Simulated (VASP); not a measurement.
VASP runs on ZnSe (zinc blende) share one base input (PBEsol GGA, plane waves, VASP's PBE PAW potentials (set 64)) and change the settings named in each case.

**INCAR**
```
ALGO = Normal
EDIFF = 1E-7
ENCUT = 550
GGA = PS
ISIF = 2
ISMEAR = 0
LASPH = .TRUE.
LCHARG = .FALSE.
LMAXMIX = 4
LREAL = .FALSE.
LWAVE = .FALSE.
NELM = 100
PREC = Accurate
SIGMA = 0.05
SYSTEM = ZnSe
```

File KPOINTS:
```
Automatic mesh
0
Gamma
7 7 7
0 0 0
```

POSCAR:
```
ZnSe
5.670
  0.0000000000   0.5000000000   0.5000000000
  0.5000000000   0.0000000000   0.5000000000
  0.5000000000   0.5000000000   0.0000000000
Zn Se
1 1
Cartesian
  0.0000000000   0.0000000000   0.0000000000
  0.2500000000   0.2500000000   0.2500000000
```

POTCAR, in this order: Zn Se (PBE.64 set). Program: vasp_std.

```json
[
 {"change": "base run", "P (GPa)": "-1.01", "electronic steps": "10"},
 {"change": "LOPTICS = .TRUE., NBANDS = 10, NEDOS = 601", "P (GPa)": "-0.96", "electronic steps": "14"},
 {"change": "LOPTICS = .TRUE., NBANDS = 11, NEDOS = 601", "P (GPa)": "-0.95", "electronic steps": "13"},
 {"change": "LOPTICS = .TRUE., NBANDS = 13, NEDOS = 601", "P (GPa)": "-0.96", "electronic steps": "13"},
 {"change": "LOPTICS = .TRUE., NBANDS = 17, NEDOS = 601", "P (GPa)": "-0.96", "electronic steps": "13"},
 {"change": "LOPTICS = .TRUE., NBANDS = 25, NEDOS = 601", "P (GPa)": "-0.95", "electronic steps": "13"},
 {"change": "LOPTICS = .TRUE., NBANDS = 41, NEDOS = 601", "P (GPa)": "-0.96", "electronic steps": "14"},
 {"change": "LOPTICS = .TRUE., NBANDS = 73, NEDOS = 601", "P (GPa)": "-0.95", "electronic steps": "13"}
]
```

The compound is ZnSe in the zinc blende structure. The cell was not relaxed at this level. The number of empty bands matters for the optical spectrum, not for the ground-state pressure: with LOPTICS on, P stays between -0.96 and -0.95 GPa from NBANDS = 10 to NBANDS = 73. All of these runs lie slightly above the base run (-1.01 GPa). That is a systematic offset between the two kinds of run, not random scatter, and these runs alone don't show its cause.
